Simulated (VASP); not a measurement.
Runs of VASP 6.6.1 on CuB12. All rows change the cell; the cell of one of them follows. It takes space group Pm-3m (No. 221, cubic). Conventional cell: a = 5.016 Å, b = 5.016 Å, c = 5.016 Å, α = 90.00°, β = 90.00°, γ = 90.00°. Cu (site symmetry m-3m) is surrounded by 6 B at 1.76 Å. B (site symmetry 4mm) is surrounded by 4 B at 1.88 Å. B (site symmetry 4mm) is surrounded by 1 B at 1.49 Å. The cell was built by a generator and needn't be a form met in nature.

| task | cell | k mesh | cutoff (eV) | gap on the mesh (eV) | pressure (GPa) | relaxed volume (Å³/atom) | largest force (eV/Å) |
| --- | --- | --- | --- | --- | --- | --- | --- |
| single point | random cell by space group and Wyckoff sites (Pm-3m, No. 221) | 8 × 8 × 8 | 520 | none | -0.2 | - | (a) |
| single point | random cell by space group and Wyckoff sites (Pm-3m, No. 221) | 4 × 4 × 4 | 520 | none | 105.7 | - | 12.53 |
| relaxation of cell and atoms | relaxed from: random cell by space group and Wyckoff sites (Pm-3m, No. 221) | 4 × 4 × 4 | 600 | none | 0.3 | 9.53 | 0.02 |
| relaxation of cell and atoms | relaxed from: random cell by space group and Wyckoff sites (Pm-3m, No. 221) | 8 × 8 × 8 | 600 | none | 0.0 | 9.68 | - |

Alike in all rows: level PBE; potentials or basis VASP PAW PBE potentials, release 64 (Cu, B); no spin polarisation; smearing gaussian 0.1 eV.

Question: Fill in the values left out.

Answer: (a) 0.05.

Caveats: the pressure on the cell as given is tens of GPa (some runs); forces of over 1 eV/Å show positions far from the minimum, so gaps and moduli don't describe the material at rest (some runs); the volume moved by over 15 % at a fixed basis, so the end points are rough (some runs).

A gap of «none» marks a metal or a gap under the smearing width.

Wall time of the runs with 13 atoms in the input: PBE single point (2 runs), 35 s to 3.1 min each; PBE cell relaxation (2 runs), 8 to 12 min each. They ran on one MPI rank of AMD EPYC 7R43 (Zen 3) or Intel Xeon Platinum 8488C (Sapphire Rapids). Launch command: `mpirun -np 1 vasp_std > vasp.out`. The times give a sense of scale, and aren't a controlled comparison. The hosts were shared with other jobs, which can slow a run.
